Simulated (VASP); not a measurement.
OSZICAR of a VASP run on C (space group Cmme):

### OSZICAR
```
...
   7 F= -.40453037E+02 E0= -.40453037E+02  d E =-.369751E-06
       N       E                     dE             d eps       ncg     rms          rms(c)
DAV:   1    -0.404851544519E+02   -0.32117E-01   -0.15466E+00  2088   0.108E+01    0.860E-01
DAV:   2    -0.404550177327E+02    0.30137E-01   -0.47736E-02  2396   0.190E+00    0.462E-01
DAV:   3    -0.404430518944E+02    0.11966E-01   -0.39464E-02  2372   0.147E+00    0.106E-01
DAV:   4    -0.404430280183E+02    0.23876E-04   -0.11041E-03  2368   0.288E-01    0.764E-02
DAV:   5    -0.404429743918E+02    0.53626E-04   -0.84965E-05  2456   0.852E-02    0.113E-02
DAV:   6    -0.404429722725E+02    0.21193E-05   -0.14644E-05  2372   0.301E-02    0.914E-03
DAV:   7    -0.404429722402E+02    0.32342E-07   -0.13258E-06  2456   0.916E-03    0.308E-03
DAV:   8    -0.404429722212E+02    0.18945E-07   -0.44306E-08  1680   0.181E-03
   8 F= -.40442972E+02 E0= -.40442972E+02  d E =-.161306E-06
       N       E                     dE             d eps       ncg     rms          rms(c)
DAV:   1    -0.404677419005E+02   -0.24770E-01   -0.81337E-01  2340   0.790E+00    0.866E-01
DAV:   2    -0.404503207655E+02    0.17421E-01   -0.32274E-02  2332   0.180E+00    0.475E-01
DAV:   3    -0.404428028283E+02    0.75179E-02   -0.19548E-02  2368   0.143E+00    0.427E-02
DAV:   4    -0.404429810973E+02   -0.17827E-03   -0.21980E-03  2320   0.378E-01    0.359E-02
DAV:   5    -0.404429721094E+02    0.89879E-05   -0.33355E-05  2488   0.562E-02    0.438E-03
DAV:   6    -0.404429723104E+02   -0.20103E-06   -0.27979E-06  2432   0.145E-02    0.467E-03
DAV:   7    -0.404429722189E+02    0.91541E-07   -0.23308E-07  1936   0.508E-03
   9 F= -.40442972E+02 E0= -.40442972E+02  d E =-.161299E-06
       N       E                     dE             d eps       ncg     rms          rms(c)
DAV:   1    -0.404470449494E+02   -0.40726E-02   -0.56484E-01  1888   0.738E+00    0.396E-01
DAV:   2    -0.404486121652E+02   -0.15672E-02   -0.15995E-02  2100   0.125E+00    0.245E-01
DAV:   3    -0.404530953440E+02   -0.44832E-02   -0.54311E-03  2016   0.773E-01    0.148E-02
DAV:   4    -0.404533081434E+02   -0.21280E-03   -0.81619E-04  2132   0.222E-01    0.997E-03
DAV:   5    -0.404534398754E+02   -0.13173E-03   -0.13154E-05  2168   0.352E-02    0.132E-03
DAV:   6    -0.404534456003E+02   -0.57249E-05   -0.13023E-06  2092   0.925E-03    0.473E-04
DAV:   7    -0.404534466474E+02   -0.10471E-05   -0.28057E-08  1484   0.153E-03    0.166E-04
DAV:   8    -0.404534468883E+02   -0.24084E-06   -0.68500E-09  1336   0.751E-04    0.577E-05
DAV:   9    -0.404534467453E+02    0.14300E-06   -0.17307E-09  1216   0.351E-04    0.149E-05
DAV:  10    -0.404534467252E+02    0.20094E-07   -0.46532E-10  1200   0.176E-04
  10 F= -.40453447E+02 E0= -.40453446E+02  d E =-.103451E-05
       N       E                     dE             d eps       ncg     rms          rms(c)
DAV:   1    -0.404544922055E+02   -0.10455E-02   -0.76312E-01  1752   0.701E+00    0.393E-01
DAV:   2    -0.404543495749E+02    0.14263E-03   -0.16360E-02  1956   0.105E+00    0.237E-01
DAV:   3    -0.404534408756E+02    0.90870E-03   -0.88299E-04  2088   0.275E-01    0.168E-02
DAV:   4    -0.404534455679E+02   -0.46923E-05   -0.36170E-05  2040   0.535E-02    0.102E-02
DAV:   5    -0.404534467232E+02   -0.11554E-05   -0.10327E-06  2124   0.929E-03    0.129E-03
DAV:   6    -0.404534467181E+02    0.51407E-08   -0.27054E-08  1436   0.150E-03
  11 F= -.40453447E+02 E0= -.40453446E+02  d E =-.103455E-05
       N       E                     dE             d eps       ncg     rms          rms(c)
DAV:   1    -0.404533271210E+02    0.11960E-03   -0.54493E-01  1688   0.690E+00    0.269E-01
DAV:   2    -0.404535340553E+02   -0.20693E-03   -0.10747E-02  2008   0.969E-01    0.164E-01
DAV:   3    -0.404530720323E+02    0.46202E-03   -0.48579E-04  2148   0.202E-01    0.124E-02
DAV:   4    -0.404530744929E+02   -0.24606E-05   -0.18492E-05  2080   0.388E-02    0.727E-03
DAV:   5    -0.404530762110E+02   -0.17180E-05   -0.88320E-07  2104   0.819E-03    0.539E-04
DAV:   6    -0.404530762006E+02    0.10361E-07   -0.32962E-08  1444   0.170E-03
  12 F= -.40453076E+02 E0= -.40453063E+02  d E =-.269009E-04
       N       E                     dE             d eps       ncg     rms          rms(c)
DAV:   1    -0.404542400087E+02   -0.11638E-02   -0.77063E-01  1760   0.702E+00    0.396E-01
DAV:   2    -0.404540242347E+02    0.21577E-03   -0.16682E-02  1944   0.102E+00    0.238E-01
DAV:   3    -0.404530687158E+02    0.95552E-03   -0.89808E-04  2048   0.275E-01    0.166E-02
DAV:   4    -0.404530747792E+02   -0.60634E-05   -0.39870E-05  2016   0.561E-02    0.105E-02
DAV:   5    -0.404530762515E+02   -0.14723E-05   -0.12464E-06  2040   0.951E-03    0.123E-03
DAV:   6    -0.404530762470E+02    0.45209E-08   -0.26853E-08  1468   0.152E-03
  13 F= -.40453076E+02 E0= -.40453063E+02  d E =-.269011E-04
       N       E                     dE             d eps       ncg     rms          rms(c)
DAV:   1    -0.404472675237E+02    0.58087E-02   -0.78192E-01  3168   0.845E+00    0.263E-01
DAV:   2    -0.404476444005E+02   -0.37688E-03   -0.14043E-02  3704   0.109E+00    0.160E-01
DAV:   3    -0.404471540841E+02    0.49032E-03   -0.86258E-04  3632   0.292E-01    0.214E-02
DAV:   4    -0.404471619130E+02   -0.78289E-05   -0.10967E-04  3724   0.856E-02    0.128E-02
DAV:   5    -0.404471601825E+02    0.17306E-05   -0.50278E-06  3728   0.228E-02    0.202E-03
DAV:   6    -0.404471602703E+02   -0.87824E-07   -0.61964E-07  3708   0.638E-03
  14 F= -.40447160E+02 E0= -.40447159E+02  d E =-.202996E-05
       N       E                     dE             d eps       ncg     rms          rms(c)
DAV:   1    -0.404489002988E+02   -0.17401E-02   -0.14812E+00  3312   0.107E+01    0.355E-01
DAV:   2    -0.404481110353E+02    0.78926E-03   -0.16218E-02  3624   0.113E+00    0.209E-01
DAV:   3    -0.404471367402E+02    0.97430E-03   -0.23413E-03  3608   0.468E-01    0.272E-02
DAV:   4    -0.404471627259E+02   -0.25986E-04   -0.28958E-04  3712   0.135E-01    0.186E-02
DAV:   5    -0.404471602428E+02    0.24831E-05   -0.58528E-06  3736   0.239E-02    0.199E-03
DAV:   6    -0.404471602785E+02   -0.35699E-07   -0.53989E-07  3668   0.592E-03
  15 F= -.40447160E+02 E0= -.40447159E+02  d E =-.202972E-05
       N       E                     dE             d eps       ncg     rms          rms(c)
DAV:   1    -0.404537504972E+02   -0.65903E-02   -0.10618E+00  1996   0.891E+00    0.236E-01
DAV:   2    -0.404515118964E+02    0.22386E-02   -0.10208E-02  2092   0.865E-01    0.140E-01
DAV:   3    -0.404485720378E+02    0.29399E-02   -0.91346E-04  2088   0.292E-01    0.382E-02
DAV:   4    -0.404477145455E+02    0.85749E-03   -0.16511E-04  2096   0.113E-01    0.126E-02
DAV:   5    -0.404474835965E+02    0.23095E-03   -0.11863E-05  2104   0.318E-02    0.470E-03
DAV:   6    -0.404473727903E+02    0.11081E-03   -0.17557E-06  2156   0.123E-02    0.111E-03
DAV:   7    -0.404473596477E+02    0.13143E-04   -0.21149E-07  1956   0.418E-03    0.301E-04
DAV:   8    -0.404473554720E+02    0.41757E-05   -0.13491E-08  1360   0.109E-03    0.169E-04
DAV:   9    -0.404473539765E+02    0.14955E-05   -0.24089E-09  1260   0.442E-04    0.374E-05
DAV:  10    -0.404473531144E+02    0.86210E-06   -0.58908E-10  1220   0.215E-04    0.167E-05
DAV:  11    -0.404473531284E+02   -0.14012E-07   -0.15440E-10  1164   0.104E-04
  16 F= -.40447353E+02 E0= -.40447353E+02  d E =-.494166E-06
       N       E                     dE             d eps       ncg     rms          rms(c)
DAV:   1    -0.404492657427E+02   -0.19126E-02   -0.18485E+00  1856   0.117E+01    0.366E-01
DAV:   2    -0.404480699571E+02    0.11958E-02   -0.17138E-02  2096   0.120E+00    0.210E-01
DAV:   3    -0.404471614186E+02    0.90854E-03   -0.21421E-03  2080   0.446E-01    0.545E-02
DAV:   4    -0.404471505537E+02    0.10865E-04   -0.30857E-04  2080   0.160E-01    0.193E-02
DAV:   5    -0.404471506821E+02   -0.12835E-06   -0.18766E-05  2088   0.383E-02    0.777E-03
DAV:   6    -0.404471500371E+02    0.64495E-06   -0.10025E-06  2156   0.123E-02    0.211E-03
DAV:   7    -0.404471500272E+02    0.99537E-08   -0.29333E-07  2008   0.527E-03
  17 F= -.40447150E+02 E0= -.40447149E+02  d E =-.118855E-05
       N       E                     dE             d eps       ncg     rms          rms(c)
DAV:   1    -0.404516913612E+02   -0.45413E-02   -0.10154E+00  1736   0.888E+00    0.231E-01
DAV:   2    -0.404514478075E+02    0.24355E-03   -0.88607E-03  2096   0.894E-01    0.133E-01
DAV:   3    -0.404511372943E+02    0.31051E-03   -0.72906E-04  2032   0.279E-01    0.366E-02
DAV:   4    -0.404511352071E+02    0.20873E-05   -0.14244E-04  2120   0.104E-01    0.109E-02
DAV:   5    -0.404511350731E+02    0.13391E-06   -0.68358E-06  2112   0.252E-02    0.336E-03
DAV:   6    -0.404511350337E+02    0.39462E-07   -0.34640E-07  2168   0.580E-03
  18 F= -.40451135E+02 E0= -.40451134E+02  d E =-.112704E-05
       N       E                     dE             d eps       ncg     rms          rms(c)
DAV:   1    -0.404524202961E+02   -0.12852E-02   -0.17319E+00  1692   0.116E+01    0.281E-01
DAV:   2    -0.404519789534E+02    0.44134E-03   -0.10687E-02  1884   0.103E+00    0.164E-01
DAV:   3    -0.404516647089E+02    0.31424E-03   -0.99185E-04  2068   0.337E-01    0.353E-02
DAV:   4    -0.404516729680E+02   -0.82591E-05   -0.21056E-04  1996   0.121E-01    0.134E-02
DAV:   5    -0.404516730770E+02   -0.10897E-06   -0.34721E-06  2240   0.164E-02    0.329E-03
DAV:   6    -0.404516730761E+02    0.83014E-09   -0.21567E-07  1836   0.483E-03
  19 F= -.40451673E+02 E0= -.40451672E+02  d E =-.129837E-05
```

### Question
Which electronic solver shows in the log?

### Answer
It is blocked Davidson (ALGO = Normal, or the opening steps of other solvers). The INCAR had ALGO = Normal.

### Question
Can the final energy be trusted as converged?

### Answer
Its electronic loop converged, but it isn't the energy of the relaxed structure. This is a finite-difference elastic run (IBRION = 6), whose numbered steps are displaced or strained cells, and in the last one an atom is displaced. The undistorted cell has -40.45336 eV. The settings were EDIFF = 1E-7, NELM = 100 (LDA (Ceperley-Alder, Perdew-Zunger), plane waves, VASP's LDA PAW potentials (set 64)).

The structure comes from a computed database's C entry (Cmme); how it stands against other phases isn't given here. It was relaxed first, which changed the volume by -6 %. The relaxed structure is a saddle at this level: a mode that slides the layers against each other is imaginary (31i cm⁻¹ at Γ).
